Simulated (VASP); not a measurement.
```
TiO2
1.0
    4.59471     0.00000     0.00000
    0.00000     4.59471     0.00000
    0.00000     0.00000     2.94372
Ti O
2 4
Direct
  0.00000   0.00000   0.00000
  0.50000   0.50000   0.50000
  0.30427   0.30427   0.00000
  0.80427   0.19573   0.50000
  0.19573   0.80427   0.50000
  0.69573   0.69573   0.00000
```

The numbers are results of PBEsol GGA, VASP's PBE PAW potentials (set 64) (plane waves; VASP 6.6.1), not measurements. Numerical set-up: 600 eV cut-off, 8×8×10 Γ-centred mesh, Gaussian smearing of 0.050 eV, potentials Ti_sv O.

Each row applies one change to this cell, which was relaxed at other settings and keeps the small stress of the first row; at a fixed cut-off the stress holds a Pulay part, so it need not integrate to ΔE exactly. Stress is in GPa, positive when the cell is compressed; gaps are those on the k-mesh, and 0.00 means metallic.

```tsv
change	ΔE (meV/atom)	σxx	σyy	σzz	largest shear component, with its sign (GPa)	largest force (eV/Å)	gap (eV)
none	0.0	-0.35	-0.35	-0.52	0.00	0.015	1.83
shear strain γ_xy = +0.5 % with the ions relaxed	0.2	-0.30	-0.30	-0.47	-1.14	0.003	1.83
shear strain γ_xy = -0.5 % with the ions relaxed	0.2	-0.30	-0.30	-0.47	1.14	0.003	1.83
shear strain γ_xy = +1.0 % with the ions relaxed	0.7	-0.28	-0.28	-0.45	-2.29	0.001	1.83
shear strain γ_xy = -1.0 % with the ions relaxed	0.7	-0.28	-0.28	-0.45	2.29	0.001	1.83
shear strain γ_xy = +1.5 % with the ions relaxed	1.7	-0.24	-0.24	-0.42	-3.43	0.000	1.83
shear strain γ_xy = -1.5 % with the ions relaxed	1.7	-0.24	-0.24	-0.42	3.43	0.000	1.83
shear strain γ_xy = +2.0 % with the ions relaxed	3.0	-0.18	-0.18	-0.37	-4.57	0.000	1.83
shear strain γ_xy = -2.0 % with the ions relaxed	3.0	-0.18	-0.18	-0.37	4.57	0.000	1.83
shear strain γ_xy = -2.5 % with the ions relaxed	4.6	-0.11	-0.11	-0.30	5.72	0.001	1.82
shear strain γ_xy = +3.0 % with the ions relaxed	6.6	-0.02	-0.02	-0.23	-6.86	0.001	1.81
shear strain γ_xy = -3.0 % with the ions relaxed	6.6	-0.02	-0.02	-0.23	6.86	0.001	1.81
```

Failed runs are left out, and for metals the shear rows, which the mesh's noise covers.

The compound is TiO2 in the rutile structure.
